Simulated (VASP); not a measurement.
**SiC (Moissanite) with LDA: from relaxation to properties**

Wanted: the relaxed cell of SiC (Moissanite) and its properties. The steps: full relaxation (LDA), second relaxation, density, ELF and potential (LDA), band structure (LDA), total and projected DOS (LDA), electric field gradients (LDA) and dielectric tensor and Born charges (LDA). The start is a cell from a database of measured crystal structures.

Method: LDA; plane waves and PAW (Si, C), in VASP 6.6.1.

## Step 1: The structure

Before any relaxation, the start is as follows. Symmetry: P6_3mc, No. 186, hexagonal system. Conventional cell: a = 3.076 Å, b = 3.076 Å, c = 5.048 Å, α = 90.00°, β = 90.00°, γ = 120.00°. Nearest to Si lie 4 C at 1.87 to 1.94 Å. Nearest to C lie 4 Si at 1.87 to 1.94 Å. Farther neighbours are not listed.

Coordinates:

```cif
data_structure
_symmetry_space_group_name_H-M 'P6_3mc'
_symmetry_Int_Tables_number 186
_cell_length_a 3.0760
_cell_length_b 3.0760
_cell_length_c 5.0480
_cell_angle_alpha 90.000
_cell_angle_beta 90.000
_cell_angle_gamma 120.000
_cell_volume 41.36
loop_
_atom_site_label
_atom_site_type_symbol
_atom_site_symmetry_multiplicity
_atom_site_Wyckoff_symbol
_atom_site_fract_x
_atom_site_fract_y
_atom_site_fract_z
_atom_site_occupancy
Si1 Si 2 b 0.33333 0.66667 0.00000 1
C1 C 2 b 0.33333 0.66667 0.38500 1
```

## Step 2: Full relaxation (LDA)

Properties are meant for the cell that this level of theory prefers, so cell and atoms are relaxed first (ISIF = 3) until forces and stress are small; EDIFFG sets the threshold. LDA, the lowest rung, knows the local density alone.

INCAR

```
SYSTEM = SiC
PREC = Accurate
ENCUT = 520
EDIFF = 1E-06
NELM = 100
ISMEAR = 0
SIGMA = 0.05
LREAL = .FALSE.
ALGO = Normal
GGA = CA
NBANDS = 14
LORBIT = 11
LWAVE = .FALSE.
LCHARG = .FALSE.
KPAR = 4
IBRION = 2
NSW = 60
ISIF = 3
EDIFFG = -0.01
```

POSCAR

```
SiC
1.0
    3.0760000000      0.0000000000      0.0000000000
   -1.5380000000      2.6638941420      0.0000000000
    0.0000000000      0.0000000000      5.0480000000
Si C
2 2
Direct
    0.3333333333      0.6666666667      0.0000000000
    0.6666666667      0.3333333333      0.5000000000
    0.3333333333      0.6666666667      0.3850000000
    0.6666666667      0.3333333333      0.8850000000
```

KPOINTS

```
Automatic mesh
0
Gamma
10 10 5
0 0 0
```

The projector-augmented-wave data sets are Si and C (LDA family, release 64).

Started as:

```console
> mpirun -np 4 vasp_std
```

Log:

```text
[banner, memory and clock lines left out]
running    4 mpi-ranks, on    1 nodes
 distrk:  each k-point on    1 cores,    4 groups
 distr:  one band on    1 cores,    1 groups

 POSCAR found type information on POSCAR SiC
 POSCAR found :  2 types and       4 ions
 LDA part: xc-table for (Slater(with rela. corr.)+CA(PZ))
 , standard interpolation
 POSCAR, INCAR and KPOINTS ok, starting setup
 FFT: planning ... GRIDC
 FFT: planning ... GRID_SOFT
 FFT: planning ... GRID
 WAVECAR not read
 entering main loop
       N       E                     dE             d eps       ncg     rms          rms(c)
DAV:   1     0.256226279870E+02    0.25623E+02   -0.71509E+03  1176   0.102E+03
DAV:   2    -0.344098961169E+02   -0.60033E+02   -0.55139E+02  1620   0.174E+02
DAV:   3    -0.373095888793E+02   -0.28997E+01   -0.28871E+01  1632   0.358E+01
DAV:   4    -0.373385844783E+02   -0.28996E-01   -0.28990E-01  1326   0.443E+00
DAV:   5    -0.373389670652E+02   -0.38259E-03   -0.38256E-03  1638   0.474E-01    0.129E+01
DAV:   6    -0.333904772933E+02    0.39485E+01   -0.93659E+00  1488   0.187E+01    0.594E+00
DAV:   7    -0.332763626420E+02    0.11411E+00   -0.11162E+00  1626   0.659E+00    0.243E+00
DAV:   8    -0.332375796162E+02    0.38783E-01   -0.62772E-02  1368   0.162E+00    0.711E-01
DAV:   9    -0.332322262303E+02    0.53534E-02   -0.86574E-03  1458   0.652E-01    0.119E-01
DAV:  10    -0.332322842337E+02   -0.58003E-04   -0.55671E-04  1470   0.162E-01    0.631E-02
DAV:  11    -0.332322875822E+02   -0.33485E-05   -0.18973E-05  1512   0.355E-02    0.181E-02
DAV:  12    -0.332322864463E+02    0.11359E-05   -0.32179E-06  1422   0.116E-02    0.676E-03
DAV:  13    -0.332322861258E+02    0.32047E-06   -0.10974E-06   870   0.652E-03
   1 F= -.33232286E+02 E0= -.33232286E+02  d E =-.332323E+02
 curvature:   0.00 expect dE= 0.000E+00 dE for cont linesearch  0.000E+00
 trial: gam= 0.00000 g(F)=  0.104E+00 g(S)=  0.407E-01 ort = 0.000E+00 (trialstep = 0.100E+01)
 search vector abs. value=  0.145E+00
 bond charge predicted
       N       E                     dE             d eps       ncg     rms          rms(c)
DAV:   1    -0.332773756408E+02   -0.45089E-01   -0.85724E+00  1236   0.223E+01    0.159E+00
DAV:   2    -0.332537688708E+02    0.23607E-01   -0.17589E-01  1596   0.325E+00    0.673E-01
DAV:   3    -0.332400425597E+02    0.13726E-01   -0.22300E-02  1440   0.124E+00    0.168E-01
DAV:   4    -0.332398566495E+02    0.18591E-03   -0.47930E-03  1578   0.459E-01    0.106E-01
DAV:   5    -0.332398241626E+02    0.32487E-04   -0.13391E-04  1410   0.889E-02    0.609E-02
DAV:   6    -0.332398115692E+02    0.12593E-04   -0.15299E-05  1530   0.272E-02    0.161E-02
DAV:   7    -0.332398108407E+02    0.72850E-06   -0.33377E-06  1392   0.146E-02
   2 F= -.33239811E+02 E0= -.33239811E+02  d E =-.752471E-02
[...]
3 F= -.33273480E+02 E0= -.33273480E+02  d E =-.411940E-01
[...]
4 F= -.33273483E+02 E0= -.33273483E+02  d E =-.411971E-01
[...]
5 F= -.33276069E+02 E0= -.33276069E+02  d E =-.258592E-02
[...]
6 F= -.33276143E+02 E0= -.33276143E+02  d E =-.265970E-02
[...]
7 F= -.33276148E+02 E0= -.33276148E+02  d E =-.536699E-05
 trial-energy change:   -0.000005  1 .order   -0.000006   -0.000072    0.000060
 step:   0.4831(harm=  0.4831)  dis= 0.00007  next Energy=   -33.276163 (dE=-0.198E-04)
 bond charge predicted
       N       E                     dE             d eps       ncg     rms          rms(c)
DAV:   1    -0.332761679271E+02   -0.19017E-04   -0.22248E-04  1338   0.117E-01    0.185E-02
DAV:   2    -0.332761634853E+02    0.44418E-05   -0.85556E-06  1404   0.209E-02    0.942E-03
DAV:   3    -0.332761624664E+02    0.10189E-05   -0.19018E-06   930   0.931E-03    0.207E-03
DAV:   4    -0.332761623934E+02    0.73006E-07   -0.16157E-07   612   0.353E-03
   8 F= -.33276162E+02 E0= -.33276162E+02  d E =-.195082E-04
 curvature:  -0.24 expect dE=-0.117E-07 dE for cont linesearch -0.116E-07
 trial: gam= 0.00000 g(F)=  0.198E-08 g(S)=  0.466E-07 ort =-0.198E-05 (trialstep = 0.805E+00)
 search vector abs. value=  0.486E-07
 reached required accuracy - stopping structural energy minimisation
```

Wall time 9.6 s (4 MPI ranks of Intel Xeon 6975P-C (Granite Rapids), shared host); peak memory 0.56 GiB.

The logs omit lines about the potential files and the build; timing stands in the text.

Parts of OUTCAR (step 2):

```text
ion  position               nearest neighbor table
   1  0.333  0.667  0.000-   4 1.87   4 1.87   4 1.87   3 1.94   2 3.09   2 3.09   2 3.09   2 3.09
                             2 3.09   2 3.09
   2  0.667  0.333  0.500-   3 1.87   3 1.87   3 1.87   4 1.94   1 3.09   1 3.09   1 3.09   1 3.09
                             1 3.09   1 3.09
   3  0.333  0.667  0.385-   2 1.87   2 1.87   2 1.87   1 1.94
   4  0.667  0.333  0.885-   1 1.87   1 1.87   1 1.87   2 1.94

  LATTYP: Found a hexagonal cell.
 ALAT       =     3.0760000000
 C/A-ratio  =     1.6410923277

 Subroutine GETGRP returns: Found 12 space group operations
 (whereof  6 operations were pure point group operations)

The static configuration has the point symmetry C_3v.
 The point group associated with its full space group is C_6v.

 Found     42 irreducible k-points:

   k-points           NKPTS =     42   k-points in BZ     NKDIM =     42   number of bands    NBANDS=     14

   dimension x,y,z NGX =    24 NGY =   24 NGZ =   40
   dimension x,y,z NGXF=    48 NGYF=   48 NGZF=   80

   ENCUT  =  520.0 eV  38.22 Ry    6.18 a.u.   5.72  5.72  9.39*2*pi/ulx,y,z

   NELECT =      16.0000    total number of electrons

 k-points in reciprocal lattice and weights: Automatic mesh
   0.00000000  0.00000000  0.00000000       0.002
   0.10000000 -0.00000000  0.00000000       0.012
   0.20000000 -0.00000000  0.00000000       0.012
   0.30000000  0.00000000  0.00000000       0.012
   0.40000000 -0.00000000  0.00000000       0.012
   0.50000000  0.00000000  0.00000000       0.006
   0.10000000  0.10000000  0.00000000       0.012
   0.20000000  0.10000000  0.00000000       0.024
   0.30000000  0.10000000  0.00000000       0.024
[...]
0.40000000  0.20000000  0.40000000       0.024
   0.30000000  0.30000000  0.40000000       0.024

 average (electrostatic) potential at core
       1 -81.6868       2 -81.6868       3 -48.7577       4 -48.7577

 E-fermi :   8.6672

 k-point     1 :       0.0000    0.0000    0.0000
  band No.  band energies     occupation
    ...
      4       7.0899      2.00000
      5       7.0899      2.00000
      6       8.2987      2.00000
      7       8.4139      2.00000
      8       8.4139      2.00000
      9      13.3247      0.00000
     10      14.8169      0.00000
     11      15.0710      0.00000
     12      15.0710      0.00000
     13      16.2160      0.00000
    ...

 k-point     2 :       0.1000   -0.0000    0.0000
  band No.  band energies     occupation
    ...
      4       6.1406      2.00000
      5       6.7898      2.00000
      6       7.7822      2.00000
      7       8.1815      2.00000
      8       8.3171      2.00000
      9      13.7430      0.00000
     10      14.6959      0.00000
     11      15.2734      0.00000
     12      15.4261      0.00000
     13      16.3669      0.00000
    ...

 k-point     3 :       0.2000   -0.0000    0.0000
  band No.  band energies     occupation
    ...
      4       4.2289      2.00000
      5       6.1728      2.00000
      6       6.3269      2.00000
      7       7.7509      2.00000
      8       8.0056      2.00000
      9      12.9296      0.00000
     10      14.9285      0.00000
     11      15.6259      0.00000
     12      16.0159      0.00000
     13      16.1283      0.00000
    ...

  Total       -0.0010596     -0.0010596     -0.0012707      0.0000000      0.0000000      0.0000000
  in kB       -0.0417631     -0.0417631     -0.0500828      0.0000000      0.0000000      0.0000000
  external PRESSURE =      -0.0445363 kB  Pullay stress =       0.0000000 kB

  energy-cutoff  :      520.00
  volume of cell :       40.65
      direct lattice vectors                 reciprocal lattice vectors
     3.058102209  0.000000000 -0.000000000     0.327000189  0.188793647  0.000000000
    -1.529051105  2.648394201  0.000000000     0.000000000  0.377587294  0.000000000
     0.000000000  0.000000000  5.019089139     0.000000000  0.000000000  0.199239339

 POSITION                                       TOTAL-FORCE (eV/Angst)
 -----------------------------------------------------------------------------------
     -0.00000      1.76560      0.02308         0.000000      0.000000      0.000101
      1.52905      0.88280      2.53263        -0.000000      0.000000      0.000101
     -0.00000      1.76560      1.90927         0.000000     -0.000000     -0.000101
      1.52905      0.88280      4.41881        -0.000000      0.000000     -0.000101
 -----------------------------------------------------------------------------------
    total drift:                               -0.000000      0.000000     -0.000138

  FREE ENERGIE OF THE ION-ELECTRON SYSTEM (eV)
  ---------------------------------------------------
  free  energy   TOTEN  =       -33.2761623934 eV

  energy  without entropy=      -33.2761623934  energy(sigma->0) =      -33.27616239

 reached required accuracy - stopping structural energy minimisation

 total charge
# of ion       s       p       d       tot
------------------------------------------
    1        0.716   0.991   0.000   1.707
    2        0.716   0.991   0.000   1.707
    3        0.830   1.729   0.000   2.559
    4        0.830   1.729   0.000   2.559
--------------------------------------------------
tot          3.092   5.441   0.000   8.532

[... 3 further parts left out ...]
```

The gap is read on the k-mesh alone, so it is an upper bound where the band edges lie off the mesh, and a coarse mesh can show a gap where there is none. The run keeps the 12 symmetry operations of its start, so it cannot find a distortion of lower symmetry.

The steps of the relaxation:

```csv
step,energy less that of the first step (eV),largest force (eV/Å),pressure (GPa),volume (Å³)
1,0.0000,0.7346,-3.58,41.36
2,-0.0075,0.6646,4.06,39.99
3,-0.0412,0.0765,0.19,40.61
4,-0.0412,0.0610,0.27,40.60
5,-0.0438,0.0132,0.17,40.62
6,-0.0439,0.0025,0.19,40.62
7,-0.0439,0.0021,-0.15,40.68
8,-0.0439,0.0001,0.00,40.65
```

```csv
"conventional cell, symmetrised",before,after,change
a (Å),3.076,3.058,-0.6 %
b (Å),3.076,3.058,-0.6 %
c (Å),5.048,5.019,-0.6 %
volume (Å³/atom),10.34,10.16,-1.7 %
```

The atoms that moved most (Å, as changes of fractional coordinates times the final cell):

```csv
atom,dx,dy,dz,length
Si1,0.000,0.000,0.023,0.023
C3,0.000,0.000,-0.023,0.023
C4,0.000,0.000,-0.023,0.023
Si2,0.000,0.000,0.023,0.023
```

Final coordinates:

```cif
data_structure
_symmetry_space_group_name_H-M 'P 1'
_symmetry_Int_Tables_number 1
_cell_length_a 3.0581
_cell_length_b 3.0581
_cell_length_c 5.0191
_cell_angle_alpha 90.000
_cell_angle_beta 90.000
_cell_angle_gamma 120.000
_cell_volume 40.65
loop_
_atom_site_label
_atom_site_type_symbol
_atom_site_fract_x
_atom_site_fract_y
_atom_site_fract_z
_atom_site_occupancy
Si1 Si 0.33333 0.66667 0.00460 1
Si2 Si 0.66667 0.33333 0.50460 1
C3 C 0.33333 0.66667 0.38040 1
C4 C 0.66667 0.33333 0.88040 1
```

This step gave:

```
electrons                              : 16
bands                                  : 14
irreducible k-points                   : 42
symmetry operations                    : 12
free energy (TOTEN)                    : -33.28 eV
Fermi energy                           : 8.667 eV
pressure                               : -0.004454 GPa
metallic, judged on the points sampled : no
valence top at k                       : 0, 0, 0
conduction bottom at k                 : 0.3, 0.3, 0
least direct gap at k                  : 0.5, 0, 0
SCF cycles over all ionic steps        : 49
gap on the k-mesh                      : 2.279 eV
least direct gap on the k-mesh         : 3.908 eV
```

It ends with forces under 0.001 eV/Å and a pressure of 0.00 GPa. The volume lies -1.7 % from that of the database's start, part of which can be the thermal and zero-point expansion of its experiment.

## Step 3: Second relaxation

A relaxation keeps the plane waves of the cell it began with, so it is repeated from the new cell, on a basis made for it. The mesh changes with the cell too.

INCAR is that of step 2.

POSCAR

```
SiC
1.0
    3.0581022093      0.0000000000      0.0000000000
   -1.5290511047      2.6483942006      0.0000000000
    0.0000000000      0.0000000000      5.0190891393
Si C
2 2
Direct
    0.3333333333      0.6666666667      0.0045990563
    0.6666666667      0.3333333333      0.5045990563
    0.3333333333      0.6666666667      0.3804009437
    0.6666666667      0.3333333333      0.8804009437
```

KPOINTS

```
Automatic mesh
0
Gamma
10 10 6
0 0 0
```

Started as:

```console
> mpirun -np 4 vasp_std
```

Log:

```text
[... set-up lines as in an earlier step ...]
 entering main loop
       N       E                     dE             d eps       ncg     rms          rms(c)
DAV:   1     0.286378804525E+02    0.28638E+02   -0.74210E+03  1568   0.103E+03
DAV:   2    -0.344845144107E+02   -0.63122E+02   -0.56881E+02  2190   0.174E+02
DAV:   3    -0.374431004247E+02   -0.29586E+01   -0.29438E+01  2162   0.359E+01
DAV:   4    -0.374711678467E+02   -0.28067E-01   -0.28058E-01  1802   0.433E+00
DAV:   5    -0.374715330530E+02   -0.36521E-03   -0.36517E-03  2144   0.459E-01    0.131E+01
DAV:   6    -0.334421237558E+02    0.40294E+01   -0.94681E+00  2018   0.188E+01    0.608E+00
DAV:   7    -0.333201796764E+02    0.12194E+00   -0.11987E+00  2168   0.676E+00    0.247E+00
DAV:   8    -0.332813955759E+02    0.38784E-01   -0.67347E-02  1850   0.167E+00    0.726E-01
DAV:   9    -0.332758616031E+02    0.55340E-02   -0.93232E-03  1946   0.674E-01    0.119E-01
DAV:  10    -0.332759128008E+02   -0.51198E-04   -0.52103E-04  1940   0.161E-01    0.626E-02
DAV:  11    -0.332759164532E+02   -0.36524E-05   -0.15668E-05  2006   0.334E-02    0.189E-02
DAV:  12    -0.332759153211E+02    0.11321E-05   -0.29582E-06  1964   0.108E-02    0.652E-03
DAV:  13    -0.332759149548E+02    0.36629E-06   -0.12221E-06  1108   0.682E-03
   1 F= -.33275915E+02 E0= -.33275915E+02  d E =-.332759E+02
 curvature:   0.00 expect dE= 0.000E+00 dE for cont linesearch  0.000E+00
 trial: gam= 0.00000 g(F)=  0.219E-11 g(S)=  0.893E-07 ort = 0.000E+00 (trialstep = 0.100E+01)
 search vector abs. value=  0.894E-07
 reached required accuracy - stopping structural energy minimisation
```

Wall time 4 s (4 MPI ranks); peak memory 0.57 GiB; 13 s of CPU time.

OUTCAR, selected parts (step 3):

```text
  LATTYP: Found a hexagonal cell.
 ALAT       =     3.0581022093
 C/A-ratio  =     1.6412430965

 Found     56 irreducible k-points:

   k-points           NKPTS =     56   k-points in BZ     NKDIM =     56   number of bands    NBANDS=     14

   ENCUT  =  520.0 eV  38.22 Ry    6.18 a.u.   5.69  5.69  9.33*2*pi/ulx,y,z

   NELECT =      16.0000    total number of electrons

 E-fermi :   8.7002

 k-point     2 :       0.1000   -0.0000    0.0000
  band No.  band energies     occupation
    ...
      4       6.1406      2.00000
      5       6.7897      2.00000
      6       7.7822      2.00000
      7       8.1815      2.00000
      8       8.3171      2.00000
      9      13.7430      0.00000
     10      14.6959      0.00000
     11      15.2734      0.00000
     12      15.4261      0.00000
     13      16.3669      0.00000
    ...

 k-point     3 :       0.2000   -0.0000    0.0000
  band No.  band energies     occupation
    ...
      4       4.2289      2.00000
      5       6.1728      2.00000
      6       6.3269      2.00000
      7       7.7509      2.00000
      8       8.0056      2.00000
      9      12.9296      0.00000
     10      14.9285      0.00000
     11      15.6259      0.00000
     12      16.0158      0.00000
     13      16.1283      0.00000
    ...

  Total        0.0018226      0.0018226      0.0008736     -0.0000000      0.0000000      0.0000000
  in kB        0.0718358      0.0718358      0.0344311     -0.0000000      0.0000000      0.0000000
  external PRESSURE =       0.0593676 kB  Pullay stress =       0.0000000 kB

  energy-cutoff  :      520.00
  volume of cell :       40.65
      direct lattice vectors                 reciprocal lattice vectors
     3.058102209  0.000000000  0.000000000     0.327000189  0.188793647  0.000000000
    -1.529051105  2.648394201  0.000000000     0.000000000  0.377587294  0.000000000
     0.000000000  0.000000000  5.019089139     0.000000000  0.000000000  0.199239339

 POSITION                                       TOTAL-FORCE (eV/Angst)
 -----------------------------------------------------------------------------------
     -0.00000      1.76560      0.02308        -0.000000      0.000000     -0.000003
      1.52905      0.88280      2.53263         0.000000     -0.000000     -0.000003
     -0.00000      1.76560      1.90927         0.000000     -0.000000      0.000003
      1.52905      0.88280      4.41881        -0.000000      0.000000      0.000003
 -----------------------------------------------------------------------------------
    total drift:                               -0.000000      0.000000     -0.000208

  FREE ENERGIE OF THE ION-ELECTRON SYSTEM (eV)
  ---------------------------------------------------
  free  energy   TOTEN  =       -33.2759149548 eV

  energy  without entropy=      -33.2759149548  energy(sigma->0) =      -33.27591495

 total charge
# of ion       s       p       d       tot
------------------------------------------
    1        0.716   0.991   0.000   1.707
    2        0.716   0.991   0.000   1.707
    3        0.830   1.729   0.000   2.559
    4        0.830   1.729   0.000   2.559
--------------------------------------------------
tot          3.092   5.441   0.000   8.533

[... 5 parts as in an earlier step ...]

[... 6 further parts left out ...]
```

CONTCAR:

```
SiC
   1.00000000000000
     3.0581022092999999    0.0000000000000000    0.0000000000000000
    -1.5290511046999999    2.6483942005999999    0.0000000000000000
     0.0000000000000000    0.0000000000000000    5.0190891393000001
  Si              C
     2     2
Direct
     0.3333333332999970    0.6666666667000030    0.0045990563000018
     0.6666666667000030    0.3333333332999970    0.5045990563000018
     0.3333333332999970    0.6666666667000030    0.3804009437000033
     0.6666666667000030    0.3333333332999970    0.8804009437000033
```

Little changed from the start: no atom moved by 0.005 Å and no cell edge by 0.1 %.

This step gave:

```yaml
irreducible_k_points: 56
fermi_energy: 8.700 eV
pressure: 0.005937 GPa
scf_cycles_over_all_ionic_steps: 13
```

It ends with forces under 0.001 eV/Å and a pressure of 0.01 GPa. The volume moved by under 0.01 %: the run met its threshold at the first step.

(Part 1 of 4 ends here.)

[Lines on the potential files, build, host, timing and source positions are cut from VASP's logs without a mark.]

[Logs are printed without paths, hosts, clocks, repeated set-up lines and the standing remarks that a program may print on its own settings, such as how far it seeks lower states.]

[Hosts, paths, dates, database ids (printed as entryN), source tags and the programs' standing remarks are cut or masked in the printed files.]

[A measured line is paired with the nearest computed mode of its activity, which favours agreement.]

[In band tables of VASP the shares of atoms and orbitals are scaled to a sum of 1 inside the atoms' spheres.]
